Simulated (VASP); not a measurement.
# CBrCl₂F: constrained molecular dynamics, by held coordinates

CBrCl₂F, molecule in box, 5 atoms in the cell. PBE, constrained or biased molecular dynamics; PAW potentials F, C, Cl, Br (PBE set).

| Held coordinates | MD steps done | Largest error of a constraint | Time (s) |
|---|---|---|---|
| R 2 5 | 40 | 0.00000490 | 79 |
| R 2 4 | 40 | 0.00000500 | 72 |
| A 5 2 4 | 40 | 0.00000500 | 77 |
| M 2 5 4 | 40 | 0.00000490 | 74 |
| P 2 5 2 4 | 40 | 0.00000490 | 73 |
| W 2 5 2.33 9 14 | 40 | 0.00000490 | 78 |
| cX 2 | 40 | 0.00000470 | 79 |
| X 5 | 40 | 0.00000490 | 76 |
| difference of two bonds | 40 | 0.00000500 | 86 |
| norm of two bonds | 40 | 0.00000500 | 81 |
| coordination number | 40 | 0.00000490 | 79 |

Limits: the run is only 0.04 ps long, so its averages are rough.

## Input of the first row

INCAR:
```
PREC = Normal
EDIFF = 1E-5
LREAL = F
ALGO = Normal
NELMIN = 4
ISYM = 0
LWAVE = F
LCHARG = F
IBRION = 0
ISIF = 2
TEBEG = 400
POTIM = 1.0
RANDOM_SEED = 458244 0 0
ENCUT = 400
ISMEAR = 0
SIGMA = 0.02
MDALGO = 2
SMASS = 0
LBLUEOUT = T
NSW = 40
```

KPOINTS:
```
k-points
0
Gamma
  1 1 1
```

ICONST:
```
R 2 5 0
R 2 4 7
A 5 2 4 7
M 2 5 4 7
P 2 5 2 4 7
W 2 5 2.33 9 14 7
cX 2 7
X 5 7
```

POSCAR:
```
CBrCl2F
1.0
    9.0000000000      0.0000000000      0.0000000000
    0.0000000000      9.0000000000      0.0000000000
    0.0000000000      0.0000000000      8.5000000000
F C Cl Br
1 1 2 1
Direct
    0.4994944500      0.4808555600      0.6189823500
    0.5148499900      0.4684777700      0.4636882300
    0.6551611100      0.3381222300      0.4241588200
    0.3448388900      0.4101000000      0.3833235300
    0.5694277800      0.6618777700      0.3810176500
```

Commands:
```
cat potpaw_PBE.64/F/POTCAR potpaw_PBE.64/C/POTCAR potpaw_PBE.64/Cl/POTCAR potpaw_PBE.64/Br/POTCAR > POTCAR
mpirun -np 1 vasp_gam > vasp.out
```

ICONST of row 11:
```
R 2 5 0
R 2 4 0
D 1.3 1.3 0
```

VASP 6.6.1 took 79 s on 1 core (Intel Xeon 6975P-C (Granite Rapids)), a shared host.
